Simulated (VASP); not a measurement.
The input files of a VASP run:

KPOINTS:
```
Automatic mesh
0
Gamma
3 3 3
0 0 0
```

File POSCAR:
```
SnO
1
    5.3352259143     0.0000000000     0.0000000000
    0.0000000000     5.3352259143     0.0000000000
    0.0000000000     0.0000000000     5.3352259143
Sn O
1 1
Direct
  0.0000000000   0.0000000000   0.0000000000
  0.5000000000   0.5000000000   0.5000000000
```

INCAR:
```
SYSTEM = SnO
PREC = Accurate
ENCUT = 520
EDIFF = 1E-6
NELM = 100
ALGO = Normal
LREAL = .FALSE.
LASPH = .TRUE.
ISMEAR = 0
SIGMA = 0.05
GGA = PE
LMAXMIX = 4
LWAVE = .FALSE.
LCHARG = .FALSE.
ISIF = 2
```

POTCAR, in this order: Sn_d O (PBE.64 set). Program: vasp_std.

Output

**standard output**
```
...
DAV:   1     0.136798569844E+03    0.13680E+03   -0.89179E+03   112   0.122E+03
DAV:   2     0.168916118400E+02   -0.11991E+03   -0.11756E+03   124   0.301E+02
DAV:   3    -0.946406228989E+01   -0.26356E+02   -0.22879E+02   130   0.119E+02
DAV:   4    -0.107286612287E+02   -0.12646E+01   -0.12645E+01   112   0.286E+01
DAV:   5    -0.107647854268E+02   -0.36124E-01   -0.36123E-01   150   0.553E+00    0.127E+01
DAV:   6    -0.168610412619E+02   -0.60963E+01   -0.15601E+02   120   0.275E+01    0.315E+01
DAV:   7    -0.620357790331E+01    0.10657E+02   -0.12016E+02   118   0.108E+01    0.846E+00
DAV:   8    -0.632450541006E+01   -0.12093E+00   -0.48064E-01   120   0.360E+00    0.862E+00
DAV:   9    -0.613077442643E+01    0.19373E+00   -0.27037E-02   132   0.744E-01    0.844E+00
DAV:  10    -0.130782734437E+02   -0.69475E+01   -0.10046E+01   112   0.134E+01    0.166E+01
DAV:  11    -0.754768152538E+01    0.55306E+01   -0.27583E+00   112   0.814E+00    0.129E+01
DAV:  12    -0.765573444842E+01   -0.10805E+00   -0.38096E-01   112   0.360E+00    0.149E+01
DAV:  13    -0.111165925530E+02   -0.34609E+01   -0.70054E-01   112   0.324E+00    0.160E+01
DAV:  14    -0.549691945319E+01    0.56197E+01   -0.19730E+00   112   0.531E+00    0.131E+01
DAV:  15    -0.744824759594E+01   -0.19513E+01   -0.49907E+01   132   0.690E+00    0.264E+01
DAV:  16    -0.185357336513E+02   -0.11087E+02   -0.35837E+00   124   0.569E+00    0.273E+01
DAV:  17    -0.146191235897E+02    0.39166E+01   -0.31819E+02   118   0.165E+01    0.133E+01
DAV:  18    -0.316395780822E+01    0.11455E+02   -0.70416E+00   112   0.121E+01    0.212E+00
DAV:  19    -0.478150199514E+01   -0.16175E+01   -0.83516E+00   112   0.559E+00    0.926E+00
DAV:  20    -0.564112736454E+01   -0.85963E+00   -0.30685E+01   126   0.466E+00    0.249E+01
DAV:  21    -0.789725268704E+01   -0.22561E+01   -0.14543E+02   118   0.963E+00    0.114E+01
DAV:  22    -0.403978968926E+01    0.38575E+01   -0.15115E+00   112   0.592E+00    0.953E+00
DAV:  23    -0.434359013823E+01   -0.30380E+00   -0.75893E-02   112   0.138E+00    0.999E+00
DAV:  24    -0.415395804796E+01    0.18963E+00   -0.18788E-02   132   0.380E-01    0.971E+00
DAV:  25    -0.391408755323E+01    0.23987E+00   -0.77694E-02   112   0.166E+00    0.876E+00
DAV:  26    -0.545731769174E+01   -0.15432E+01   -0.89749E-01   124   0.414E+00    0.112E+01
DAV:  27    -0.610827787488E+01   -0.65096E+00   -0.60507E-02   118   0.125E+00    0.117E+01
DAV:  28    -0.520220213405E+01    0.90608E+00   -0.71734E-01   112   0.480E+00    0.963E+00
DAV:  29    -0.349207817976E+01    0.17101E+01   -0.86547E+00   112   0.466E+00    0.881E+00
DAV:  30    -0.346109937869E+01    0.30979E-01   -0.62283E+00   130   0.460E+00    0.520E+00
DAV:  31    -0.332798004433E+01    0.13312E+00   -0.27596E+00   130   0.280E+00    0.571E+00
DAV:  32    -0.329928070999E+01    0.28699E-01   -0.20399E+00   124   0.216E+00    0.344E+00
DAV:  33    -0.322812223633E+01    0.71158E-01   -0.55679E-01   124   0.121E+00    0.180E+00
DAV:  34    -0.321870466527E+01    0.94176E-02   -0.28889E-02   112   0.687E-01    0.607E-01
DAV:  35    -0.323954700281E+01   -0.20842E-01   -0.13760E-01   126   0.580E-01    0.203E+00
DAV:  36    -0.326300424576E+01   -0.23457E-01   -0.54254E-01   170   0.734E-01    0.384E+00
DAV:  37    -0.334798955861E+01   -0.84985E-01   -0.17518E+00   130   0.132E+00    0.445E+00
DAV:  38    -0.325679249813E+01    0.91197E-01   -0.11959E+00   144   0.110E+00    0.361E+00
DAV:  39    -0.326555086126E+01   -0.87584E-02   -0.92145E-01   132   0.973E-01    0.302E+00
DAV:  40    -0.325228141234E+01    0.13269E-01   -0.67329E-01   136   0.761E-01    0.336E+00
DAV:  41    -0.327327385784E+01   -0.20992E-01   -0.93360E-01   130   0.959E-01    0.322E+00
DAV:  42    -0.325230368349E+01    0.20970E-01   -0.72146E-01   130   0.824E-01    0.336E+00
DAV:  43    -0.326688216684E+01   -0.14578E-01   -0.87360E-01   130   0.947E-01    0.308E+00
DAV:  44    -0.323473586971E+01    0.32146E-01   -0.51230E-01   136   0.720E-01    0.239E+00
DAV:  45    -0.323853953913E+01   -0.38037E-02   -0.39255E-01   118   0.636E-01    0.216E+00
DAV:  46    -0.322761188203E+01    0.10928E-01   -0.26306E-01   124   0.500E-01    0.183E+00
DAV:  47    -0.323308257231E+01   -0.54707E-02   -0.25798E-01   118   0.514E-01    0.190E+00
DAV:  48    -0.322377871331E+01    0.93039E-02   -0.18639E-01   124   0.442E-01    0.145E+00
DAV:  49    -0.322607695594E+01   -0.22982E-02   -0.15161E-01   118   0.402E-01    0.147E+00
DAV:  50    -0.322011674551E+01    0.59602E-02   -0.98790E-02   118   0.333E-01    0.971E-01
DAV:  51    -0.322137157092E+01   -0.12548E-02   -0.68628E-02   112   0.274E-01    0.102E+00
DAV:  52    -0.321739454771E+01    0.39770E-02   -0.31633E-02   112   0.203E-01    0.339E-01
DAV:  53    -0.321818268101E+01   -0.78813E-03   -0.11981E-02   112   0.135E-01    0.501E-01
DAV:  54    -0.321720232576E+01    0.98036E-03   -0.74053E-03   112   0.101E-01    0.164E-01
DAV:  55    -0.321733293040E+01   -0.13060E-03   -0.19540E-03   112   0.742E-02    0.176E-01
DAV:  56    -0.321720685891E+01    0.12607E-03   -0.71718E-04   124   0.306E-02    0.307E-02
DAV:  57    -0.321722262427E+01   -0.15765E-04   -0.90918E-05   112   0.190E-02    0.422E-02
DAV:  58    -0.321721560907E+01    0.70152E-05   -0.17565E-05    80   0.509E-03    0.102E-02
DAV:  59    -0.321721577583E+01   -0.16677E-06   -0.77033E-07    56   0.272E-03
   1 F= -.32172158E+01 E0= -.32148015E+01  d E =-.482858E-02
```

File OUTCAR:
```
------------------------ aborting loop because EDIFF is reached ----------------------------------------
  FORCE on cell =-STRESS in cart. coord.  units (eV):
  Direction    XX          YY          ZZ          XY          YZ          ZX
  --------------------------------------------------------------------------------------
  Total       -3.1243461     -3.1243461     -3.1243461      0.0000000      0.0000000     -0.0000000
  in kB      -32.9618276    -32.9618276    -32.9618276      0.0000000      0.0000000     -0.0000000
  external PRESSURE =     -32.9618276 kB  Pullay stress =       0.0000000 kB
  volume of cell :      151.87
      direct lattice vectors                 reciprocal lattice vectors
     5.335225914  0.000000000  0.000000000     0.187433488  0.000000000  0.000000000
     0.000000000  5.335225914  0.000000000     0.000000000  0.187433488  0.000000000
     0.000000000  0.000000000  5.335225914     0.000000000  0.000000000  0.187433488
 POSITION                                       TOTAL-FORCE (eV/Angst)
 -----------------------------------------------------------------------------------
      0.00000      0.00000      0.00000         0.000000      0.000000      0.000000
      2.66761      2.66761      2.66761         0.000000      0.000000      0.000000
 -----------------------------------------------------------------------------------
    total drift:                               -0.000000      0.000000     -0.000000
  FREE ENERGIE OF THE ION-ELECTRON SYSTEM (eV)
  ---------------------------------------------------
  free  energy   TOTEN  =        -3.2172157758 eV

  energy  without entropy=       -3.2123871991  energy(sigma->0) =       -3.21480149
```
(Selected blocks of OUTCAR.)

**Question.** Read input and log: which fault does this run have?
A) POTIM is too large for the ionic optimiser
B) LSORBIT needs the non-collinear program vasp_ncl
C) ICHARG = 11 asks for a fixed density, but there is no CHGCAR
D) the lattice was typed in bohr, and VASP reads ångström

**Answer.** D, the lattice was typed in bohr, and VASP reads ångström. The run ends without an error. Against the sound run (both without spin polarisation, which the far-apart atoms of the stretched cell may need), the energy per atom (σ→0) increases by 2.698 eV/atom; the pressure decreases by 65.37 GPa; the volume increases by 570 %.

To mend it, correct POSCAR, correct KPOINTS.
### POSCAR
```
SnO
1
    2.8233190000     0.0000000000     0.0000000000
    0.0000000000     2.8233190000     0.0000000000
    0.0000000000     0.0000000000     2.8233190000
Sn O
1 1
Direct
  0.0000000000   0.0000000000   0.0000000000
  0.5000000000   0.5000000000   0.5000000000
```
### KPOINTS
```
Automatic mesh
0
Gamma
7 7 7
0 0 0
```
The mended run (PBE GGA, plane waves, VASP's PBE PAW potentials (set 64)) converges, and its OSZICAR ends with
```
   1 F= -.86129399E+01 E0= -.86114671E+01  d E =-.294566E-02
```

The structure was generated: SnO was put into the CsCl type (Pm-3m), which need not be its known phase. The cell was not relaxed at this level.
